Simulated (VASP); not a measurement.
# SnSe monolayer and its bilayer, part 2 of 6

Aim: relax SnSe monolayer, place its levels against the vacuum, then find how two sheets stack and bind.

VASP 6.6.1, plane waves and PAW; the level of theory is named at each step.

So far. Step 2 (Relaxing the monolayer): The run ended after 23 ionic steps, 0.140 eV below its first step, once forces and stress met EDIFFG = -0.015.

## (3) A second relaxation

Level of this step: PBE with D3(BJ); plane waves and PAW (Sn, Se) (VASP).

The plane waves were chosen for the start cell, so the relaxation is repeated from its end.

INCAR

```
SYSTEM = SnSe
PREC = Normal
ENCUT = 350
EDIFF = 1E-06
NELM = 120
ISMEAR = 0
SIGMA = 0.03
LREAL = .FALSE.
ALGO = Normal
GGA = PE
IVDW = 12
NBANDS = 16
LORBIT = 11
LWAVE = .FALSE.
LCHARG = .FALSE.
KPAR = 4
IBRION = 2
NSW = 30
ISIF = 3
EDIFFG = -0.015
POTIM = 0.4
IDIPOL = 3
LDIPOL = .TRUE.
DIPOL = 0.5 0.5 0.5
LATTICE_CONSTRAINTS = .TRUE. .TRUE. .FALSE.
```

POSCAR

```
SnSe
1.0
    4.4899724930      0.0000000000      0.0000000000
    0.0000000000      4.2689688995      0.0000000000
    0.0000000000      0.0000000000     22.0000000000
Sn Se
2 2
Direct
    0.0963822206      0.0000000000      0.5652329923
    0.5963822206      0.5000000000      0.4347670077
    0.5236177794      0.5000000000      0.5577094421
    0.0236177794      0.0000000000      0.4422905579
```

KPOINTS

```
Automatic mesh
0
Gamma
7 7 1
0 0 0
```

PAW data sets: Sn and Se (PBE family, release 64).

Run with:

```
mpirun -np 4 vasp_std
```

The log of the run:

```text
[... set-up lines as in an earlier step ...]
 entering main loop
       N       E                     dE             d eps       ncg     rms          rms(c)
DAV:   1     0.116499169887E+03    0.11650E+03   -0.48676E+03   512   0.619E+02
DAV:   2     0.897322849611E+00   -0.11560E+03   -0.11045E+03   744   0.130E+02
DAV:   3    -0.163272703938E+02   -0.17225E+02   -0.17080E+02   688   0.582E+01
DAV:   4    -0.167974199222E+02   -0.47015E+00   -0.46870E+00   632   0.118E+01
DAV:   5    -0.168064820175E+02   -0.90621E-02   -0.90249E-02   648   0.147E+00    0.454E+00
DAV:   6    -0.162939945962E+02    0.51249E+00   -0.10069E+00   696   0.452E+00    0.275E+00
DAV:   7    -0.162677090626E+02    0.26286E-01   -0.28812E-01   736   0.238E+00    0.112E+00
DAV:   8    -0.162573437115E+02    0.10365E-01   -0.34269E-02   712   0.886E-01    0.199E-01
DAV:   9    -0.162538369375E+02    0.35068E-02   -0.59979E-03   720   0.402E-01    0.944E-02
DAV:  10    -0.162519990835E+02    0.18379E-02   -0.15663E-03   712   0.170E-01    0.430E-02
DAV:  11    -0.162512451093E+02    0.75397E-03   -0.11696E-03   704   0.134E-01    0.337E-02
DAV:  12    -0.162522735376E+02   -0.10284E-02   -0.25633E-04   560   0.835E-02    0.163E-02
DAV:  13    -0.162527502986E+02   -0.47676E-03   -0.60408E-05   664   0.427E-02    0.131E-02
DAV:  14    -0.162531799638E+02   -0.42967E-03   -0.40815E-05   672   0.276E-02    0.412E-03
DAV:  15    -0.162533455974E+02   -0.16563E-03   -0.59671E-06   720   0.115E-02    0.251E-03
DAV:  16    -0.162534099573E+02   -0.64360E-04   -0.24035E-06   648   0.512E-03    0.124E-03
DAV:  17    -0.162534324159E+02   -0.22459E-04   -0.73625E-07   544   0.308E-03    0.519E-04
DAV:  18    -0.162534385205E+02   -0.61046E-05   -0.21760E-07   496   0.159E-03    0.366E-04
DAV:  19    -0.162534424420E+02   -0.39216E-05   -0.22449E-07   464   0.144E-03    0.154E-04
DAV:  20    -0.162534432464E+02   -0.80438E-06   -0.28517E-08   608   0.508E-04
   1 F= -.17200945E+02 E0= -.17200945E+02  d E =-.172009E+02
 curvature:   0.00 expect dE= 0.000E+00 dE for cont linesearch  0.000E+00
 trial: gam= 0.00000 g(F)=  0.217E-04 g(S)=  0.473E-05 ort = 0.000E+00 (trialstep = 0.100E+01)
 search vector abs. value=  0.264E-04
 reached required accuracy - stopping structural energy minimisation
```

Run time: 15 s. Hardware: 4 MPI ranks of AMD EPYC 9R14 (Zen 4), shared host; peak memory 0.94 GiB; 55 s of CPU time.

OUTCAR, selected parts (step 3):

```text
  LATTYP: Found a simple orthorhombic cell.
 ALAT       =     4.2689688995
 B/A-ratio  =     1.0517697830
 C/A-ratio  =     5.1534692611

 Found     16 irreducible k-points:

   dimension x,y,z NGX =    24 NGY =   20 NGZ =  108
   dimension x,y,z NGXF=    48 NGYF=   40 NGZF=  216

   ENCUT  =  350.0 eV  25.72 Ry    5.07 a.u.   6.85  6.51 33.56*2*pi/ulx,y,z

   NELECT =      20.0000    total number of electrons

 E-fermi :  -2.2070

 k-point     1 :       0.0000    0.0000    0.0000
  band No.  band energies     occupation
    ...
      6      -5.3082      2.00000
      7      -5.1960      2.00000
      8      -3.9927      2.00000
      9      -3.9908      2.00000
     10      -2.6731      2.00000
     11      -0.8460      0.00000
     12       0.8321      0.00000
     13       1.2580      0.00000
     14       1.5345      0.00000
     15       1.7839      0.00000
    ...

 k-point     2 :       0.1429    0.0000    0.0000
  band No.  band energies     occupation
    ...
      6      -5.0725      2.00000
      7      -5.0346      2.00000
      8      -3.9253      2.00000
      9      -3.5939      2.00000
     10      -2.8117      2.00000
     11      -0.7271      0.00000
     12       0.5881      0.00000
     13       0.9451      0.00000
     14       1.2423      0.00000
     15       1.6502      0.00000
    ...

 Edisp (eV)   -0.94750

  Total      -0.01849     0.01219     0.01853     0.00000     0.00000     0.00000
  in kB      -0.07025     0.04632     0.07041     0.00000     0.00000     0.00000
  external pressure =        0.02 kB  Pullay stress =        0.00 kB

 POSITION                                       TOTAL-FORCE (eV/Angst)
 -----------------------------------------------------------------------------------
      0.43275      0.00000     12.43513         0.009176      0.000000      0.001679
      2.67774      2.13448      9.56487         0.009176      0.000000     -0.001679
      2.35103      2.13448     12.26961        -0.009176      0.000000      0.010484
      0.10604      0.00000      9.73039        -0.009176      0.000000     -0.010484
 -----------------------------------------------------------------------------------
    total drift:                                0.000419     -0.000000     -0.000000

  FREE ENERGIE OF THE ION-ELECTRON SYSTEM (eV)
  ---------------------------------------------------
  free  energy   TOTEN  =       -17.2009453258 eV

  energy  without entropy=      -17.2009453258  energy(sigma->0) =      -17.20094533

 vacuum level on the upper side and lower side of the slab         1.965         1.965

[... 8 parts as in an earlier step ...]

[... 6 further parts left out ...]
```

CONTCAR:

```
SnSe
   1.00000000000000
     4.4899724929999998    0.0000000000000000    0.0000000000000000
     0.0000000000000000    4.2689688994999999    0.0000000000000000
     0.0000000000000000    0.0000000000000000   22.0000000000000000
  Sn              Se
     2     2
Direct
     0.0963822205999989    0.0000000000000000    0.5652329922999968
     0.5963822205999989    0.5000000000000000    0.4347670077000032
     0.5236177793999985    0.5000000000000000    0.5577094420999984
     0.0236177793999985    0.0000000000000000    0.4422905579000016
```

Little changed from the start: no atom moved by 0.005 Å and no cell edge by 0.1 %.

Numbers from this step:

- electronic cycles: 20
- Fermi energy: -2.207 eV

The start already met the threshold, so nothing moved.

## (4) Vacuum level and density of states

A static run writes the electrostatic potential without exchange and correlation (LVHAR), which is flat in the vacuum and gives the level to count from. The dipole correction cancels the field that unlike faces would set up across the vacuum.

INCAR

```
SYSTEM = SnSe
PREC = Normal
ENCUT = 350
EDIFF = 1E-06
NELM = 120
ISMEAR = 0
SIGMA = 0.03
LREAL = .FALSE.
ALGO = Fast
GGA = PE
IVDW = 12
NBANDS = 16
LORBIT = 11
LWAVE = .FALSE.
LCHARG = .TRUE.
IDIPOL = 3
LDIPOL = .TRUE.
DIPOL = 0.5 0.5 0.5
LVHAR = .TRUE.
LVACPOTAV = .TRUE.
NEDOS = 1500
LELF = .TRUE.
```

POSCAR is that of step 3.

KPOINTS is that of step 3.

KPOINTS_OPT

```
Line mode
14
Line-mode
Reciprocal
  0.00000000   0.00000000   0.00000000 GAMMA
 -0.50000000   0.00000000   0.00000000 X

 -0.50000000   0.00000000   0.00000000 X
 -0.50000000  -0.50000000   0.00000000 S

 -0.50000000  -0.50000000   0.00000000 S
  0.00000000  -0.50000000   0.00000000 Y

  0.00000000  -0.50000000   0.00000000 Y
  0.00000000   0.00000000   0.00000000 GAMMA

  0.00000000   0.00000000   0.00000000 GAMMA
 -0.50000000  -0.50000000   0.00000000 S
```

Run with:

```
mpirun -np 4 vasp_std
```

The log of the run:

```text
[banner, memory and clock lines left out]
running    4 mpi-ranks, on    1 nodes
 distrk:  each k-point on    4 cores,    1 groups
 distr:  one band on    1 cores,    4 groups

 POSCAR found type information on POSCAR SnSe
 POSCAR found :  2 types and       4 ions
 LDA part: xc-table for (Slater+PW92), standard interpolation
 POSCAR, INCAR and KPOINTS ok, starting setup
 FFT: planning ... GRIDC
 FFT: planning ... GRID_SOFT
 FFT: planning ... GRID
 WAVECAR not read
 entering main loop
       N       E                     dE             d eps       ncg     rms          rms(c)
DAV:   1     0.116499169886E+03    0.11650E+03   -0.48676E+03   512   0.619E+02
DAV:   2     0.897322849346E+00   -0.11560E+03   -0.11045E+03   744   0.130E+02
DAV:   3    -0.163272703941E+02   -0.17225E+02   -0.17080E+02   688   0.582E+01
DAV:   4    -0.167974199226E+02   -0.47015E+00   -0.46870E+00   632   0.118E+01
DAV:   5    -0.168064820178E+02   -0.90621E-02   -0.90249E-02   648   0.147E+00    0.454E+00
RMM:   6    -0.162961868114E+02    0.51030E+00   -0.70592E-01   526   0.326E+00    0.270E+00
RMM:   7    -0.162702370749E+02    0.25950E-01   -0.29451E-01   561   0.219E+00    0.115E+00
RMM:   8    -0.162564052831E+02    0.13832E-01   -0.38859E-02   594   0.993E-01    0.183E-01
RMM:   9    -0.162534710988E+02    0.29342E-02   -0.61017E-03   643   0.402E-01    0.100E-01
RMM:  10    -0.162513731256E+02    0.20980E-02   -0.41176E-03   635   0.255E-01    0.717E-02
RMM:  11    -0.162512329040E+02    0.14022E-03   -0.11878E-03   646   0.148E-01    0.373E-02
RMM:  12    -0.162522953032E+02   -0.10624E-02   -0.67743E-04   603   0.106E-01    0.253E-02
RMM:  13    -0.162526818215E+02   -0.38652E-03   -0.14766E-04   631   0.500E-02    0.174E-02
RMM:  14    -0.162532257453E+02   -0.54392E-03   -0.79021E-05   652   0.377E-02    0.843E-03
RMM:  15    -0.162532784230E+02   -0.52678E-04   -0.12450E-05   585   0.147E-02    0.518E-03
RMM:  16    -0.162534098072E+02   -0.13138E-03   -0.94884E-06   623   0.119E-02    0.142E-03
RMM:  17    -0.162534240201E+02   -0.14213E-04   -0.19579E-06   511   0.507E-03    0.621E-04
RMM:  18    -0.162534392833E+02   -0.15263E-04   -0.10555E-06   476   0.322E-03    0.280E-04
RMM:  19    -0.162534406828E+02   -0.13995E-05   -0.25409E-07   389   0.179E-03    0.168E-04
RMM:  20    -0.162534435115E+02   -0.28287E-05   -0.21060E-07   383   0.175E-03    0.116E-04
RMM:  21    -0.162534440623E+02   -0.55076E-06   -0.30483E-08   241   0.125E-03
|                                                                             |
|           W    W    AA    RRRRR   N    N  II  N    N   GGGG   !!!           |
|           W    W   A  A   R    R  NN   N  II  NN   N  G    G  !!!           |
|           W    W  A    A  R    R  N N  N  II  N N  N  G       !!!           |
|           W WW W  AAAAAA  RRRRR   N  N N  II  N  N N  G  GGG   !            |
|           WW  WW  A    A  R   R   N   NN  II  N   NN  G    G                |
|           W    W  A    A  R    R  N    N  II  N    N   GGGG   !!!           |
|                                                                             |
|     Did not find any points to average over, which means that no vacuum     |
|     field-free region was found. Please increase the size of  your cell     |
|     in the dimension of the dipole correction to obtain accurate            |
|     workfunction values.                                                    |
|                                                                             |

   1 F= -.17200946E+02 E0= -.17200946E+02  d E =-.852269E-12
 Start KPOINTS_OPT (optional k-point list driver)
k-point batch [1-16\70]
       N       E                     dE             ncg
DAV:   1    -0.388126713986E+03   -0.33579E+04      512
DAV:   2    -0.202890408491E+04   -0.16408E+04      760
DAV:   3    -0.229382306041E+04   -0.26492E+03      632
DAV:   4    -0.230105901007E+04   -0.72359E+01      712
DAV:   5    -0.230117294884E+04   -0.11394E+00      624
DAV:   6    -0.230117643157E+04   -0.34827E-02      688
DAV:   7    -0.230117650869E+04   -0.77127E-04      664
DAV:   8    -0.230117651216E+04   -0.34694E-05      576
DAV:   9    -0.230117651228E+04   -0.12015E-06      464
[...]
k-point batch [65-70\70]
       N       E                     dE             ncg
DAV:   1     0.867125783498E+03   -0.28676E+04      192
DAV:   2     0.123880094153E+03   -0.74325E+03      240
DAV:   3     0.230168091521E+02   -0.10086E+03      288
DAV:   4     0.203161209011E+02   -0.27007E+01      248
DAV:   5     0.202492306146E+02   -0.66890E-01      256
DAV:   6     0.202467275572E+02   -0.25031E-02      264
DAV:   7     0.202466034381E+02   -0.12412E-03      256
DAV:   8     0.202465967370E+02   -0.67010E-05      248
DAV:   9     0.202465963736E+02   -0.36349E-06      232
```

Run time: 34 s. Hardware: 4 MPI ranks; peak memory 0.69 GiB.

Parts of OUTCAR (step 4):

```text
 Found     16 irreducible k-points:

   NELECT =      20.0000    total number of electrons

 E-fermi :  -2.2506

 k-point     1 :       0.0000    0.0000    0.0000
  band No.  band energies     occupation
    ...
      6      -5.3082      2.00000
      7      -5.1960      2.00000
      8      -3.9926      2.00000
      9      -3.9907      2.00000
     10      -2.6730      2.00000
     11      -0.8459      0.00000
     12       0.8322      0.00000
     13       1.2580      0.00000
     14       1.5342      0.00000
     15       1.7839      0.00000
    ...

 k-point     2 :       0.1429    0.0000    0.0000
  band No.  band energies     occupation
    ...
      6      -5.0725      2.00000
      7      -5.0346      2.00000
      8      -3.9252      2.00000
      9      -3.5938      2.00000
     10      -2.8117      2.00000
     11      -0.7271      0.00000
     12       0.5881      0.00000
     13       0.9452      0.00000
     14       1.2423      0.00000
     15       1.6498      0.00000
    ...

 Edisp (eV)   -0.94750

  Total      -0.01857     0.01211     0.01878     0.00000     0.00000     0.00000
  in kB      -0.07056     0.04601     0.07137     0.00000     0.00000     0.00000
  external pressure =        0.02 kB  Pullay stress =        0.00 kB

 POSITION                                       TOTAL-FORCE (eV/Angst)
 -----------------------------------------------------------------------------------
      0.43275      0.00000     12.43513         0.009179      0.000000      0.001759
      2.67774      2.13448      9.56487         0.009179      0.000000     -0.001759
      2.35103      2.13448     12.26961        -0.009179      0.000000      0.010645
      0.10604      0.00000      9.73039        -0.009179      0.000000     -0.010645
 -----------------------------------------------------------------------------------
    total drift:                                0.000418     -0.000000     -0.000000

  FREE ENERGIE OF THE ION-ELECTRON SYSTEM (eV)
  ---------------------------------------------------
  free  energy   TOTEN  =       -17.2009461417 eV

  energy  without entropy=      -17.2009461417  energy(sigma->0) =      -17.20094614

 vacuum level on the upper side and lower side of the slab         2.118         2.118

[... 11 parts as in an earlier step ...]

[... 5 further parts left out ...]
```

Numbers from this step:

| Item | Value |
| --- | --- |
| electronic cycles | 21 |
| Fermi energy | -2.251 eV |
| least gap on mesh and path | 1.131 eV |
| least direct gap on mesh and path | 1.202 eV |
| vacuum levels | 2.118, 2.118 eV |
| ionisation potentials of the upper and lower face | 4.479, 4.479 eV |
| electron affinities of the upper and lower face | 3.348, 3.348 eV |

Electronic bands along the path, in eV, zero at the valence-band top; v1 is the highest filled band, c1 the lowest empty one:

| point | v4 | v3 | v2 | v1 | c1 | c2 | c3 | c4 |
| --- | --- | --- | --- | --- | --- | --- | --- | --- |
| Γ | -2.83 | -1.63 | -1.63 | -0.31 | 1.52 | 3.19 | 3.62 | 3.89 |
| 0.46 of the way | -2.33 | -1.49 | -0.75 | -0.65 | 1.84 | 2.22 | 3.05 | 3.21 |
| X | -1.67 | -1.67 | -0.33 | -0.33 | 1.53 | 1.53 | 2.47 | 2.47 |
| 0.54 of the way | -2.27 | -2.27 | -1.33 | -1.33 | 2.73 | 2.73 | 3.72 | 3.72 |
| S | -3.11 | -3.11 | -1.52 | -1.52 | 3.27 | 3.27 | 4.62 | 4.62 |
| 0.46 of the way | -2.38 | -2.38 | -1.39 | -1.39 | 2.64 | 2.64 | 3.61 | 3.61 |
| Y | -1.73 | -1.73 | -0.54 | -0.54 | 1.42 | 1.42 | 2.24 | 2.24 |
| 0.54 of the way | -2.40 | -1.56 | -0.89 | -0.57 | 1.82 | 2.25 | 2.89 | 3.43 |
| Γ | -2.83 | -1.63 | -1.63 | -0.31 | 1.52 | 3.19 | 3.62 | 3.89 |
| 0.54 of the way | -2.53 | -1.56 | -1.35 | -0.39 | 1.65 | 2.62 | 2.74 | 3.84 |
| S | -3.11 | -3.11 | -1.52 | -1.52 | 3.27 | 3.27 | 4.62 | 4.62 |

Of the projections kept (Sn, Se), the largest for each band there; the rest of the weight can lie on other orbitals:

| point | v4 | v3 | v2 | v1 | c1 | c2 | c3 | c4 |
| --- | --- | --- | --- | --- | --- | --- | --- | --- |
| Γ | Se 0.64 | Se 0.75 | Se 0.76 | Se 0.71 | Sn 0.92 | Sn 0.73 | Sn 0.77 | Sn 0.64 |
| X | Se 0.79 | Se 0.79 | Sn 0.54 | Sn 0.54 | Sn 0.67 | Sn 0.67 | Sn 0.86 | Sn 0.86 |
| S | Se 0.60 | Se 0.60 | Se 0.55 | Se 0.55 | Sn 0.76 | Sn 0.76 | Sn 0.53 | Sn 0.53 |
| Y | Se 0.81 | Se 0.81 | Sn 0.61 | Sn 0.61 | Sn 0.68 | Sn 0.68 | Sn 0.83 | Sn 0.83 |
| Γ | Se 0.64 | Se 0.75 | Se 0.76 | Se 0.71 | Sn 0.92 | Sn 0.73 | Sn 0.77 | Sn 0.64 |
| S | Se 0.61 | Se 0.61 | Se 0.55 | Se 0.55 | Sn 0.76 | Sn 0.76 | Sn 0.53 | Sn 0.53 |

Zero at the Fermi level. Table of planar average of the electrostatic potential by height:

| height (Å) | planar average of the electrostatic potential (eV) |
| --- | --- |
| 0 | 4.37 |
| 1 | 4.37 |
| 2 | 4.37 |
| 3 | 4.37 |
| 4 | 4.37 |
| 5 | 4.37 |
| 6 | 4.37 |
| 7 | 4.34 |
| 8 | 3.81 |
| 9 | -4.21 |
| 10 | -9.05 |
| 11 | 2.34 |
| 12 | -9.05 |
| 13 | -4.21 |
| 14 | 3.81 |
| 15 | 4.34 |
| 16 | 4.37 |
| 17 | 4.37 |
| 18 | 4.37 |
| 19 | 4.37 |
| 20 | 4.37 |
| 21 | 4.37 |

Density of states in the PAW spheres, an atom over height of the layer and energy from the Fermi level.

Ten even steps from '0' (0.00 states/eV) to '9' (1.22 states/eV), each cell a mean:
```
0000
0000
2332
4554
2222
3663
2662
2442
3553
3553
2332
0110
1111
0000
0000
1001
0000
4114
9229
8118
0000
0000
```
Columns: height of the layer (Å) from 9.6 to 12.4 (not evenly spaced); rows upwards: energy from the Fermi level (eV) from -7.9 to 0.5.

Valence density in the ca plane at fractional y = 0.000, with atoms of Sn and Se within 0.2 Å of it. It is the smooth field of the valence electrons, not physical close to the nuclei.

Ten even steps from '0' (-0.12 e/Å³) to '9' (0.79 e/Å³), each cell a mean:
```
11111111111111111124896896433334321111111111
11111111111111111113589864223333221111111111
11111111111111111112345432222222111111111111
11111111111111111111222221111111111111111111
11111111111111111111112111111111111111111111
11111111111111111111111111111111111111111111
11111111111111111111111111112222111111111111
11111111111111111111222222222332211111111111
11111111111111111112345533223333321111111111
11111111111111111113589974333223421111111111
11111111111111111124896896442013432111111111
11111111111111111125970497543223432111111111
```
Columns run along c (16.0 Å, from fractional 0.07 to 0.80 of the cell), rows up along a (4.5 Å). Atoms in or near the plane, at fractional coordinates: Sn at (0.57, 0.10), Se at (0.44, 0.02).

ELF in the ca plane at fractional y = 0.000, with atoms of Sn and Se within 0.2 Å of it. It is the smooth field of the valence electrons, not physical close to the nuclei.

Ten even steps from '0' (0.00) to '9' (0.98), each cell a mean:
```
00000000000000001368886788667999999852000000
00000000000000000146888886435899987420000000
01100000000000000013577764112355432100000000
00000000000000000001234431000011000000000000
00000000000000000000011100000000000000000000
00000000000000000000000000000000000000000000
00000000000000000000011100001121100000000000
30000000000000000001345431113555542100000000
00000000000000000135788765346788886420000000
00000000000000001257898887567899999742000000
00000000000000001468987788778999999863100000
00000000000000001468874588778999999973100000
```
Columns run along c (16.0 Å, from fractional 0.07 to 0.80 of the cell), rows up along a (4.5 Å). Atoms in or near the plane, at fractional coordinates: Sn at (0.57, 0.10), Se at (0.44, 0.02).

The map of layer states is cut here 0.5 eV above the Fermi level, so it leaves out the states above that.

The vacuum level lies 4.48 eV above the highest filled level at the upper face; both faces agree, as the slab has next to no dipole.

The program found no field-free point at its default tolerance, but its printed level agrees with the flat part of the planar average.

(Continued in part 3 of 6.)

[Lines on the potential files, build, host, timing and source positions are cut from VASP's logs without a mark.]

[Logs are printed without paths, hosts, clocks, repeated set-up lines and the standing remarks that a program may print on its own settings, such as how far it seeks lower states.]

[Hosts, paths, dates, database ids (printed as entryN), source tags and the programs' standing remarks are cut or masked in the printed files.]

[Runs that stopped without an error message from VASP are left out.]

[In band tables of VASP the shares of atoms and orbitals are scaled to a sum of 1 inside the atoms' spheres.]
